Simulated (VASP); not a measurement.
All values below come from PBEsol GGA, VASP's PBE PAW potentials (set 64) (plane waves; VASP 6.6.1). For the first row: Numerical set-up: 400 eV cut-off, 14×14×4 Γ-centred mesh, tetrahedra with Blöchl corrections, potentials Ge_d Au.

| system | energy (eV/atom) |
|---|---|
| GeAu₃ (space group P-6m2) | -4.0994 |
| Ge (diamond) | -4.9367 |
| Au (fcc) | -3.9238 |

The references are the elements' solids at the same level; no temperature or zero-point terms are added.   Spin-orbit coupling is left out; it shifts the total energies of gold and its compound, but much of that shift cancels in the formation energy.

Question: What is the formation energy per atom of GeAu$_{3}$?

Answer: The references average (1×(-4.9367) + 3×(-3.9238))/4 = -4.1770 eV, so the formation energy is -4.0994 − (-4.1770) = 0.078 eV/atom.
